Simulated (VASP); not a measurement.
# YTi: structure and properties in VASP, part 2 of 2

What structure does YTi take at this level, and what are its properties? The cell is generated by rule, not measured, and may not be a known phase. Left out of this account: 1 further run (elastic: elastic constants of a metal on too coarse a mesh).

VASP 6.6.1, plane waves and PAW; the level of theory is named at each step.

Still holding for the runs below: This run has no spin polarisation. Its electron count is odd, so without a moment it is a metal by construction. The k-mesh is coarse for a metal.

So far. Step 7 (Core levels (PW91 + D4)): At these settings, which differ from those of the relaxation, the cell is under a pressure of 0.4 GPa. Step 8 (Bands along the symmetry lines (PW91 + D4 + SOC)): There is no gap at this level. The relaxed cell has a = 3.586 Å (conventional setting).

**9. Vibrations at Γ (PW91 + D4)**

This step: PW91 with D4; plane waves and PAW (Y_sv, Ti_sv); invented cell (VASP 6.6.1).

Zone-centre modes test whether the atoms sit at a minimum within this cell. IBRION = 6 takes the force constants from differences of forces between displaced cells, so the forces must be tight.

File INCAR:

```
SYSTEM = YTi
PREC = Accurate
ENCUT = 400
EDIFF = 1E-08
NELM = 100
ISMEAR = 1
SIGMA = 0.2
LREAL = .FALSE.
ALGO = Normal
GGA = 91
IVDW = 13
VDW_S6 = 1
VDW_S8 = 0.77283111
VDW_A1 = 0.39581542
VDW_A2 = 4.93405761
LORBIT = 11
LWAVE = .FALSE.
LCHARG = .FALSE.
IBRION = 6
NFREE = 2
POTIM = 0.015
ISIF = 2
NSW = 1
```

File POSCAR:

```
YTi
1.0
    3.5863537839      0.0000000000      0.0000000000
    0.0000000000      3.5863537839      0.0000000000
    0.0000000000      0.0000000000      3.5863537839
Y Ti
1 1
Direct
    0.5000000000      0.5000000000      0.5000000000
    0.0000000000      0.0000000000      0.0000000000
```

File KPOINTS:

```
Automatic mesh
0
Gamma
6 6 6
0 0 0
```

PAW data sets: Y_sv and Ti_sv (PBE family, release 64).

Run with:

```
mpirun -np 1 vasp_std
```

Elapsed: 25 s, on 1 MPI rank of Intel Xeon 6975P-C (Granite Rapids), shared host; peak memory 0.16 GiB.

The last energy, forces, stress and levels in OUTCAR belong to the last displaced cell, not to the cell of POSCAR.

Numbers from this step:

```
bands                     : 15
irreducible k-points      : 20
pressure of the cell      : 0.3936 GPa
largest force of the cell : 0 eV/Å
```

Modes at Γ, with each element's share of the kinetic energy:

| mode | frequency (cm⁻¹) | symmetry | Y % | Ti % |
| --- | --- | --- | --- | --- |
| 1 | -0.2 | acoustic | 65 | 35 |
| 2 | -0.2 | acoustic | 65 | 35 |
| 3 | -0.2 | acoustic | 65 | 35 |
| 4 | 195.3 | T1u | 35 | 65 |
| 5 | 195.3 | T1u | 35 | 65 |
| 6 | 195.3 | T1u | 35 | 65 |

Displacements in mode 5 (195.3 cm⁻¹), the largest set to 1:
```
Y1   0.00  0.00 -0.54
Ti2  0.00  0.00  1.00
```

The three acoustic modes lie within 0.2 cm⁻¹ of zero, and all others are real. By the characters of their eigenvectors the optical modes sort into (cm⁻¹) infrared active: T1u 195.

**10. Band structure (PW91 + D4), changed input**

Levels along the symmetry lines show where the bands peak and cross; KPOINTS_OPT computes them in the converged potential. Some settings are moved from the usual, to see what they do.

INCAR, as its differences from that of step 9:

```diff
@@ -3,3 +3,3 @@
 ENCUT = 400
-EDIFF = 1E-08
+EDIFF = 1E-06
 NELM = 100
@@ -18,6 +18 @@
 LCHARG = .FALSE.
-IBRION = 6
-NFREE = 2
-POTIM = 0.015
-ISIF = 2
-NSW = 1
```

POSCAR is that of step 9.

File KPOINTS:

```
Automatic mesh
0
Gamma
5 5 5
0 0 0
```

File KPOINTS_OPT:

```
Line mode
16
Line-mode
Reciprocal
  0.00000000   0.00000000   0.00000000 GAMMA
  0.00000000   0.50000000   0.00000000 X

  0.00000000   0.50000000   0.00000000 X
  0.50000000   0.50000000   0.00000000 M

  0.50000000   0.50000000   0.00000000 M
  0.00000000   0.00000000   0.00000000 GAMMA

  0.00000000   0.00000000   0.00000000 GAMMA
  0.50000000   0.50000000   0.50000000 R

  0.50000000   0.50000000   0.50000000 R
  0.00000000   0.50000000   0.00000000 X

  0.50000000   0.50000000   0.00000000 M
  0.50000000   0.50000000   0.50000000 R
```

Run with:

```
mpirun -np 1 vasp_std
```

Elapsed: 10 s, on 1 MPI rank; peak memory 0.14 GiB.

The mesh holds 10 irreducible points against 20.

This step gave:

```yaml
scf_cycles: 15
irreducible_k_points: 10
free_energy_toten: -13.85 eV
energy_at_zero_smearing: -13.85 eV
fermi_energy: 5.304 eV
pressure: 0.005081 GPa
```

The electronic bands at the labelled points (eV, zero at the Fermi level; # counts the bands kept):

| point | #1 | #2 | #3 | #4 | #5 |
| --- | --- | --- | --- | --- | --- |
| Γ | -5.28 | -1.87 | -1.87 | 0.94 | 0.94 |
| 0.47 of the way | -4.43 | -1.48 | -1.42 | 0.86 | 0.86 |
| X | -2.40 | -2.02 | -0.26 | 0.70 | 0.85 |
| 0.47 of the way | -2.14 | -2.02 | -0.14 | 0.30 | 0.32 |
| M | -2.57 | -1.94 | -0.25 | -0.25 | 1.30 |
| 0.47 of the way | -3.36 | -1.37 | -0.63 | 0.25 | 0.42 |
| Γ | -5.28 | -1.87 | -1.87 | 0.94 | 0.94 |
| 0.47 of the way | -3.04 | -0.77 | -0.77 | 0.01 | 0.13 |
| R | -0.69 | -0.69 | -0.69 | -0.11 | -0.11 |
| 0.47 of the way | -1.68 | -1.14 | -0.66 | -0.15 | -0.02 |
| X | -2.40 | -2.02 | -0.26 | 0.70 | 0.85 |
| jump to M | -2.57 | -1.94 | -0.25 | -0.25 | 1.30 |
| 0.53 of the way | -1.72 | -0.94 | -0.49 | -0.49 | 0.40 |
| R | -0.69 | -0.69 | -0.69 | -0.11 | -0.11 |

Of the projections kept (Y, Ti), the largest for each band there; the rest of the weight can lie on other orbitals:

| point | #1 | #2 | #3 | #4 | #5 |
| --- | --- | --- | --- | --- | --- |
| Γ | Y 0.59 | Ti 0.55 | Ti 0.55 | Ti 0.84 | Ti 0.84 |
| X | Y 0.80 | Y 0.51 | Ti 0.97 | Y 1.00 | Ti 0.92 |
| M | Y 0.53 | Ti 0.55 | Ti 0.70 | Ti 0.70 | Y 0.77 |
| Γ | Y 0.59 | Ti 0.55 | Ti 0.55 | Ti 0.84 | Ti 0.84 |
| R | Y 0.82 | Y 0.82 | Y 0.82 | Ti 0.76 | Ti 0.76 |
| X | Y 0.80 | Y 0.51 | Ti 0.97 | Y 1.00 | Ti 0.92 |

Against the sound run “Bands along the symmetry lines (PW91 + D4)”, the energy at zero smearing moves by -28.2 meV an atom, the pressure by -0.38 GPa and the Fermi level by +0.05 eV.

**11. Results**

| Property | Result |
| --- | --- |
| relaxed volume | 23.06 Å³/atom |
| relaxed conventional cell a, b, c | 3.586, 3.586, 3.586 Å |
| space group after relaxing, within 0.02 Å | Pm-3m (No. 221) |
| band gap | none, a metal |
| DOS at the Fermi level | 4.66 states/eV/cell |
| shallowest level of the frozen cores | Y1 3d, 144.8 eV deep |
| band gap (PW91 + D4 + SOC) | none, a metal |
| highest zone-centre mode | 195 cm⁻¹ |

In words: With PW91 + D4, YTi relaxes to 23.06 Å³/atom in space group Pm-3m (held by the symmetry of the run) and comes out as a metal. Bands along the symmetry lines (PW91 + D4): Of the bands kept, 3 cross the Fermi level on this path. Bands along the symmetry lines (PW91 + D4 + SOC): Of the bands kept, 8 cross the Fermi level on this path (spinor bands, one electron each). Vibrations at Γ (PW91 + D4): The highest mode in this list at Γ, 195.3 cm⁻¹, has its largest share on Ti (65 % of the kinetic energy). Band structure (PW91 + D4), changed input: Of the bands kept, 3 cross the Fermi level on this path. LASPH was switched on together with spin-orbit coupling, so shifts put down to the coupling hold both changes. The k-sampling is coarse for a metal, so the Fermi level, pressures and the shape of the cell carry errors. With an odd electron count and no spin the cell is a metal by construction. Modes at Γ alone can't show that the crystal is stable at other wave vectors. No search among competing phases was made. All values are for a static lattice at zero temperature.

[Lines on the potential files, build, host, timing and source positions are cut from VASP's logs without a mark.]

[Logs are printed without paths, hosts, clocks, repeated set-up lines and the standing remarks that a program may print on its own settings, such as how far it seeks lower states.]

[Hosts, paths, dates, database ids (printed as entryN), source tags and the programs' standing remarks are cut or masked in the printed files.]

[A measured line is paired with the nearest computed mode of its activity, which favours agreement.]

[In band tables of VASP the shares of atoms and orbitals are scaled to a sum of 1 inside the atoms' spheres.]
